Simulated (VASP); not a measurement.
Input:

```
CELL_PARAMETERS angstrom
     -0.00533     5.26103     5.27868
      5.26103    -0.00533     5.27868
      2.62785     2.62785     0.00000
ATOMIC_POSITIONS crystal
  Zn 0.99845 0.99845 0.00310
  Se 0.13865 0.13865 0.22271
  Se 0.13124 0.60644 0.26232
  Se 0.60644 0.13124 0.26232
  Se 0.62493 0.62493 0.25013
  Be 0.00004 0.50037 0.99959
  Be 0.50037 0.00004 0.99959
  Be 0.49988 0.49988 0.00024
```

Calculation: PBEsol GGA, VASP's PBE PAW potentials (set 64) (plane waves; VASP 6.6.1). Numerical set-up: 400 eV cut-off, 4×4×8 Γ-centred mesh, tetrahedra with Blöchl corrections, potentials Zn Se Be.

Task: Tabulate the total density of states (states/eV per cell) against energy (eV; zero at the valence-band maximum or, without a gap, the Fermi level).

Result: 
(E (eV), DOS (states/eV)): (-9.92, 0.00); (-9.47, 0.00); (-9.14, 0.00); (-8.69, 0.00); (-8.35, 0.00); (-7.91, 0.00); (-7.46, 0.00); (-7.13, 0.00); (-6.68, 15.7); (-6.34, 18.0); (-5.90, 0.11); (-5.56, 1.85); (-5.11, 5.49); (-4.67, 3.41); (-4.33, 2.49); (-3.89, 3.22); (-3.55, 3.88); (-3.10, 5.26); (-2.66, 7.22); (-2.32, 5.64); (-1.87, 5.95); (-1.54, 5.10); (-1.09, 3.97); (-0.65, 2.12); (-0.31, 1.25); (0.14, 0.00); (0.47, 0.00); (0.92, 0.00); (1.37, 0.00); (1.70, 0.00); (2.15, 0.00); (2.48, 0.13); (2.93, 0.89); (3.27, 1.80); (3.71, 3.88); (4.16, 7.03); (4.49, 4.91); (4.94, 2.36); (5.28, 2.20); (5.72, 0.20)
Within 2 eV below the valence-band maximum the largest weight inside VASP's projection spheres is Se p.

The structure was generated: Be3ZnSe4 was put into an ordered model structure (Amm2), which need not be its known phase. It was relaxed first.
